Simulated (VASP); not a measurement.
```
MgTe
1.0
    7.49462     0.00000     0.00000
    0.00000     7.98360     0.00000
    0.00000     0.00000    24.41429
Mg Te
8 8
Direct
  0.00000   0.91667   0.64160
  0.50000   0.58333   0.64160
  0.00000   0.41667   0.54720
  0.50000   0.08333   0.54720
  0.00000   0.91667   0.45280
  0.50000   0.58333   0.45280
  0.00000   0.41667   0.35840
  0.50000   0.08333   0.35840
  0.37600   0.91667   0.64160
  0.87600   0.58333   0.64160
  0.37600   0.41667   0.54720
  0.87600   0.08333   0.54720
  0.37600   0.91667   0.45280
  0.87600   0.58333   0.45280
  0.37600   0.41667   0.35840
  0.87600   0.08333   0.35840
```

Computed with PBE GGA, VASP's PBE PAW potentials (set 64) (plane waves; VASP). Numerical set-up: PREC = Normal, EDIFF = 1E-5, 400 eV cut-off, 3×3×1 Γ-centred mesh, Gaussian smearing of 0.050 eV, potentials Mg Te.

Problem. The ions are relaxed. Predict the relaxed structure.

Solution. 
```
MgTe
1.0
    7.49462     0.00000     0.00000
    0.00000     7.98360     0.00000
    0.00000     0.00000    24.41429
Mg Te
8 8
Direct
  0.03273   0.86129   0.61627
  0.53273   0.63871   0.61627
  0.98230   0.41941   0.55293
  0.48230   0.08059   0.55293
  0.98230   0.91941   0.44707
  0.48230   0.58059   0.44707
  0.03273   0.36129   0.38373
  0.53273   0.13871   0.38373
  0.37384   0.92995   0.64949
  0.87384   0.57005   0.64949
  0.36313   0.41805   0.54435
  0.86313   0.08195   0.54435
  0.36313   0.91805   0.45565
  0.86313   0.58195   0.45565
  0.37384   0.42995   0.35051
  0.87384   0.07005   0.35051
```

Problem. How much energy does the relaxation gain?

Solution. The energy (σ→0) changes by -99.4 meV/atom, in 20 ionic steps.

The cell is a thin slab with vacuum, built from MgTe (wurtzite): (110) face.
